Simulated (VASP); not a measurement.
These are PBE GGA, VASP's PBE PAW potentials (set 64) (plane waves; VASP) values and carry that method's errors.

VASP ran on this input.

**POSCAR**
```
HfN
1
    0.0000000000     2.2558600000     2.2558600000
    2.2558600000     0.0000000000     2.2558600000
    2.2558600000     2.2558600000     0.0000000000
Hf N
1 1
Direct
  0.0035870000  -0.0026790000   0.0041210000
  0.4964130000   0.5026790000   0.4958790000
```

INCAR:
```
SYSTEM = HfN
PREC = Accurate; ENCUT = 400; LREAL = .False.
LASPH = .True.
EDIFF = 1E-6; NELM = 100; ALGO = Normal
LMAXMIX = 6
ISMEAR = 1; SIGMA = 0.1
GGA = PE
ISIF = 2
LWAVE = .False.; LCHARG = .False.
```

**KPOINTS**
```
Automatic
0
G
 15 15 15
0 0 0
```

POTCAR, in this order: Hf_pv N (PBE.64 set). Program: vasp_std.

Output

OSZICAR:
```
       N       E                     dE             d eps       ncg     rms          rms(c)
DAV:   1     0.301868401336E+02    0.30187E+02   -0.71154E+03 37351   0.104E+03
DAV:   2    -0.229303089086E+02   -0.53117E+02   -0.50144E+02 48250   0.221E+02
DAV:   3    -0.247098196315E+02   -0.17795E+01   -0.17623E+01 47557   0.355E+01
DAV:   4    -0.247240760791E+02   -0.14256E-01   -0.14185E-01 43909   0.321E+00
DAV:   5    -0.247243280597E+02   -0.25198E-03   -0.24934E-03 48411   0.295E-01    0.497E+01
DAV:   6    -0.218325230316E+02    0.28918E+01   -0.15363E+01 42476   0.273E+01    0.418E+01
DAV:   7    -0.217683939391E+02    0.64129E-01   -0.63670E-01 42941   0.723E+00    0.264E+01
DAV:   8    -0.217549319434E+02    0.13462E-01   -0.11594E-01 43811   0.315E+00    0.544E+00
DAV:   9    -0.217464324164E+02    0.84995E-02   -0.50392E-02 43682   0.152E+00    0.147E+00
DAV:  10    -0.217460007354E+02    0.43168E-03   -0.25157E-03 43745   0.439E-01    0.196E-01
DAV:  11    -0.217460154667E+02   -0.14731E-04   -0.10847E-04 46523   0.107E-01    0.657E-02
DAV:  12    -0.217460118779E+02    0.35887E-05   -0.11727E-05 43639   0.310E-02    0.183E-02
DAV:  13    -0.217460117461E+02    0.13186E-06   -0.47230E-07 23611   0.758E-03
   1 F= -.21746012E+02 E0= -.21746076E+02  d E =0.193020E-03
```

File OUTCAR:
```
------------------------ aborting loop because EDIFF is reached ----------------------------------------
  FORCE on cell =-STRESS in cart. coord.  units (eV):
  Direction    XX          YY          ZZ          XY          YZ          ZX
  --------------------------------------------------------------------------------------
  Total        0.1521877      0.2203505      0.1508389     -0.0001158     -0.0000641      0.0000577
  in kB       10.6199816     15.3765283     10.5258591     -0.0080775     -0.0044708      0.0040272
  external PRESSURE =      12.1741230 kB  Pullay stress =       0.0000000 kB
  volume of cell :       22.96
      direct lattice vectors                 reciprocal lattice vectors
     0.000000000  2.255860000  2.255860000    -0.221644960  0.221644960  0.221644960
     2.255860000  0.000000000  2.255860000     0.221644960 -0.221644960  0.221644960
     2.255860000  2.255860000  0.000000000     0.221644960  0.221644960 -0.221644960
 POSITION                                       TOTAL-FORCE (eV/Angst)
 -----------------------------------------------------------------------------------
      2.25911      0.01739      2.25791        -0.077526     -0.418195     -0.048808
      2.25261      2.23847      2.25381         0.077526      0.418195      0.048808
 -----------------------------------------------------------------------------------
    total drift:                                0.000032      0.000100      0.000020
  FREE ENERGIE OF THE ION-ELECTRON SYSTEM (eV)
  ---------------------------------------------------
  free  energy   TOTEN  =       -21.7460117461 eV

  energy  without entropy=      -21.7462047657  energy(sigma->0) =      -21.74607609
```
(Selected blocks of OUTCAR.)

At this cut-off the stress carries a Pulay error, which pulls relaxed volumes low.

The structure comes from a computed database's HfN entry; how it stands against other phases isn't given here. The cell was not relaxed at this level, atoms are displaced from their ideal sites. The electron count is odd and the run is not spin-polarised, which forces a metal.
